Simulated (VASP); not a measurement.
# ScZn (Pm-3m) in VASP: notebook, part 2 of 2

VASP 6.6.1. The steps go on from the part before.

### Step 3. Electric field gradients, PBEsol

This run uses another cell than the first one, of 18.80 Å³/atom, 1.176 times its volume.

INCAR

```
PREC = Accurate ; ENCUT = 520
EDIFF = 1E-8 ; ISMEAR = -1
SIGMA = 0.05 ; LREAL = False
LASPH = True ; NELM = 80
ALGO = Normal ; ISIF = 2
LWAVE = False ; LCHARG = False
GGA = PS ; LEFG = True
NBANDS = 18
```

KPOINTS

```
Automatic mesh
0
Gamma
  11 11 11
```

POSCAR

```
ScZn
1.0
    3.3500000000      0.0000000000      0.0000000000
    0.0000000000      3.3500000000      0.0000000000
    0.0000000000      0.0000000000      3.3500000000
Sc Zn
1 1
Direct
    0.0000000000      0.0000000000      0.0000000000
    0.5000000000      0.5000000000      0.5000000000
```

Potentials or basis: VASP PAW PBE potentials, release 64 (Sc_sv, Zn).

The run is started by

```
$ cat potpaw_PBE.64/Sc_sv/POTCAR potpaw_PBE.64/Zn/POTCAR > POTCAR
$ mpirun -np 1 vasp_std > vasp.out
```

OUTCAR:

```text
PREC = Accurate
   ENCUT = 520
   EDIFF = 1E-8
   ISMEAR = -1
   LREAL = False
   LASPH = True
   NELM = 80
   ISIF = 2
   GGA = PS

 ion  position               nearest neighbor table
   1  0.000  0.000  0.000-   2 2.90   2 2.90   2 2.90   2 2.90   2 2.90   2 2.90   2 2.90   2 2.90

   2  0.500  0.500  0.500-   1 2.90   1 2.90   1 2.90   1 2.90   1 2.90   1 2.90   1 2.90   1 2.90

  LATTYP: Found a simple cubic cell.
 ALAT       =     3.3500000000

  Lattice vectors:

 A1 = (   3.3500000000,   0.0000000000,   0.0000000000)
 A2 = (   0.0000000000,   3.3500000000,   0.0000000000)
 A3 = (   0.0000000000,   0.0000000000,   3.3500000000)

Analysis of symmetry for initial positions (statically):
=====================================================================
 Subroutine PRICEL returns:
 Original cell was already a primitive cell.

 Routine SETGRP: Setting up the symmetry group for a
 simple cubic supercell.

 Subroutine GETGRP returns: Found 48 space group operations
 (whereof 48 operations were pure point group operations)
 out of a pool of 48 trial point group operations.

The static configuration has the point symmetry O_h .

Analysis of symmetry for dynamics (positions and initial velocities):
=====================================================================
 Subroutine PRICEL returns:
 Original cell was already a primitive cell.

 Routine SETGRP: Setting up the symmetry group for a
 simple cubic supercell.

 Subroutine GETGRP returns: Found 48 space group operations
 (whereof 48 operations were pure point group operations)
[... 151 lines left out ...]

 val. band max:        3.4810207741   @ k =   0.3636   0.2727   0.0000
 cond. band min:       3.5257550236   @ k =   0.1818   0.1818   0.0909
 fundamental gap:      0.0447342496
 Fermi energy:         3.5164467865

 k-point     1 :       0.0000    0.0000    0.0000
  band No.  band energies     occupation
      1     -45.9400      2.00000
      2     -24.5757      2.00000
      3     -24.5757      2.00000
      4     -24.5757      2.00000
      5      -4.0925      2.00000
      6      -3.6051      2.00000
[... 481 lines left out ...]
      5      -3.5290      2.00000
      6      -3.4888      2.00000
[... 10 lines left out ...]
     17      10.3323      0.00000
     18      10.6518      0.00000

 [... further k-points ...]
[... 5 lines left out ...]
  --------------------------------------------------------------------------------------
  -------------------------------------------------------------------------------------
  Total       -0.7489698     -0.7489698     -0.7489698      0.0000000     -0.0000000      0.0000000
  in kB      -31.9183505    -31.9183505    -31.9183505      0.0000000     -0.0000000      0.0000000
  external PRESSURE =     -31.9183505 kB  Pullay stress =       0.0000000 kB

 VOLUME and BASIS-vectors are now :
 -----------------------------------------------------------------------------
  energy-cutoff  :      520.00
  volume of cell :       37.60
      direct lattice vectors                 reciprocal lattice vectors
     3.350000000  0.000000000  0.000000000     0.298507463  0.000000000  0.000000000
     0.000000000  3.350000000  0.000000000     0.000000000  0.298507463  0.000000000
     0.000000000  0.000000000  3.350000000     0.000000000  0.000000000  0.298507463

 POSITION                                       TOTAL-FORCE (eV/Angst)
 -----------------------------------------------------------------------------------
      0.00000      0.00000      0.00000         0.000000      0.000000      0.000000
      1.67500      1.67500      1.67500         0.000000      0.000000      0.000000
 -----------------------------------------------------------------------------------
    total drift:                                0.000000      0.000000      0.000000

  FREE ENERGIE OF THE ION-ELECTRON SYSTEM (eV)
  ---------------------------------------------------
  free  energy   TOTEN  =        -8.9556988916 eV

  energy  without entropy=       -8.9410741895  energy(sigma->0) =       -8.94838654

 Electric field gradients (V/A^2)
---------------------------------------------------------------------
 ion       V_xx      V_yy      V_zz      V_xy      V_xz      V_yz
---------------------------------------------------------------------
   1       0.000    -0.000    -0.000     0.000     0.000    -0.000
   2       0.000     0.000     0.000     0.000    -0.000     0.000
---------------------------------------------------------------------

 Electric field gradients after diagonalization (V/A^2)
 (convention: |V_zz| > |V_xx| > |V_yy|)
----------------------------------------------------------------------
 ion       V_xx      V_yy      V_zz     asymmetry (V_yy - V_xx)/ V_zz
----------------------------------------------------------------------
   1      -0.000     0.000    -0.000      -0.822
   2       0.000     0.000     0.000      -0.072
----------------------------------------------------------------------

           NMR quadrupolar parameters

 Cq : quadrupolar parameter    Cq=e*Q*V_zz/h
 eta: asymmetry parameters     (V_yy - V_xx)/ V_zz
 Q  : nuclear electric quadrupole moment in mb (millibarn)
----------------------------------------------------------------------
 ion       Cq(MHz)       eta       Q (mb)
----------------------------------------------------------------------
   1      -0.000      -0.822       1.000
   2       0.000      -0.072       1.000
----------------------------------------------------------------------
```

OSZICAR:

```text
N       E                     dE             d eps       ncg     rms          rms(c)
DAV:   1     0.151949187311E+03    0.15195E+03   -0.10824E+04  2024   0.156E+03
DAV:   2    -0.423578063760E+01   -0.15618E+03   -0.15404E+03  2024   0.390E+02
DAV:   3    -0.101118648268E+02   -0.58761E+01   -0.58416E+01  2712   0.925E+01
DAV:   4    -0.101901156142E+02   -0.78251E-01   -0.78149E-01  2684   0.950E+00
DAV:   5    -0.101920791625E+02   -0.19635E-02   -0.19635E-02  2728   0.141E+00    0.704E+00
DAV:   6    -0.904214309129E+01    0.11499E+01   -0.29958E+00  2632   0.226E+01    0.218E+00
DAV:   7    -0.896815470964E+01    0.73988E-01   -0.36489E-01  2668   0.524E+00    0.855E-01
DAV:   8    -0.895937880662E+01    0.87759E-02   -0.27721E-02  2646   0.234E+00    0.561E-01
DAV:   9    -0.895578428202E+01    0.35945E-02   -0.38794E-03  2252   0.787E-01    0.714E-02
DAV:  10    -0.895571801048E+01    0.66272E-04   -0.10755E-03  2634   0.357E-01    0.332E-02
DAV:  11    -0.895569992876E+01    0.18082E-04   -0.15018E-04  2620   0.118E-01    0.712E-03
DAV:  12    -0.895569882703E+01    0.11017E-05   -0.50953E-06  2602   0.287E-02    0.200E-03
DAV:  13    -0.895569893247E+01   -0.10544E-06   -0.61442E-07  2678   0.812E-03    0.111E-03
DAV:  14    -0.895569889067E+01    0.41795E-07   -0.59687E-08  2072   0.341E-03    0.142E-04
DAV:  15    -0.895569889164E+01   -0.96952E-09   -0.12516E-09  1080   0.430E-04
   1 F= -.89556989E+01 E0= -.89483865E+01  d E =-.146247E-01
```

stdout:

```text
POSCAR found type information on POSCAR ScZn
 POSCAR found :  2 types and       2 ions
 scaLAPACK will be used
 -----------------------------------------------------------------------------
|                                                                             |
|                                                                             |
|     You enforced a specific xc type in the INCAR file but a different       |
|     I HOPE YOU KNOW WHAT YOU ARE DOING!                                     |
|                                                                             |
 -----------------------------------------------------------------------------

 LDA part: xc-table for (Slater+PW92), standard interpolation
 POSCAR, INCAR and KPOINTS ok, starting setup
 FFT: planning ... GRIDC
 FFT: planning ... GRID_SOFT
 FFT: planning ... GRID
 WAVECAR not read
 entering main loop
ion   1

ion   2
```

Run time: 29 s. Hardware: 1 thread of AMD EPYC 7R13 (Zen 3), shared host; peak memory 0.15 GiB.

Results:

```yaml
Free_energy: -8.9557 eV
Pressure: -3.2 GPa
```

Caveat: without QUAD_EFG the Cq values of the log hold for a quadrupole moment of 1 mb, not for the nuclei; the PAW data sets were made with another functional, which shifts forces and pressure a little.
